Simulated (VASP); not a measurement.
# KLi: screened Coulomb integrals of an active space by constrained RPA, by functional

KLi, molecule in box, 2 atoms in the cell.

| Functional | Screened Coulomb integral, mean over all pairs of target states (eV) | Bare Coulomb integral, mean over all pairs (eV) | Screened exchange between different states, mean (eV) | Bare exchange between different states, mean (eV) | Time (s) |
|---|---|---|---|---|---|
| PBE | 4.15 | 4.94 | 0.73 | 0.85 | 60 |
| LDA | 4.16 | 4.95 | 0.74 | 0.86 | 58 |
| PBE0 | 4.34 | 4.83 | 0.66 | 0.77 | 136 |

## Input of the first row

INCAR.step1:
```
ENCUT = 350 ; PREC = Accurate
ISMEAR = -1 ; SIGMA = 0.02
LASPH = True ; EDIFF = 1E-7
GGA = PE ; ALGO = Normal
NELM = 150 ; LWAVE = True
LCHARG = False
```

INCAR.step2, as INCAR.step1 but for:
```
- NELM = 150
+ NELM = 40
+ NELMIN = 12
+ NBANDS = 304
+ LOPTICS = True
```

INCAR.step3:
```
ENCUT = 350 ; PREC = Accurate
ISMEAR = -1 ; SIGMA = 0.02
LASPH = True ; GGA = PE
ALGO = CRPA ; NBANDS = 304
ENCUTGW = 80 ; PRECFOCK = Fast
LOCALIZED_BASIS = BLOCH ; LWAVE = False
LCHARG = False ; NCRPA_BANDS = 5 6
NTARGET_STATES = 5 6
```

KPOINTS:
```
k-points
0
Gamma
  1 1 1
```

POSCAR:
```
KLi
1.0
    9.0000000000      0.0000000000      0.0000000000
    0.0000000000      9.0000000000      0.0000000000
    0.0000000000      0.0000000000     12.2700000000
Li K
1 1
Direct
    0.5000000000      0.5000000000      0.3667481600
    0.5000000000      0.5000000000      0.6332518400
```

Commands (each step's output is kept before the next begins):
```
cat potpaw_PBE.64/Li_GW/POTCAR potpaw_PBE.64/K_sv_GW/POTCAR > POTCAR
cp INCAR.step1 INCAR
mpirun -np 8 vasp_std > vasp.out
cp INCAR.step2 INCAR
mpirun -np 8 vasp_std > vasp.out
cp INCAR.step3 INCAR
mpirun -np 8 vasp_std > vasp.out
```

Changes of the last row against the first:
```
(all steps)
+ LHFCALC = True
+ AEXX = 0.25
```

VASP 6.6.1 took 60 s on 8 cores (Intel Xeon Platinum 8488C (Sapphire Rapids)), a shared host.
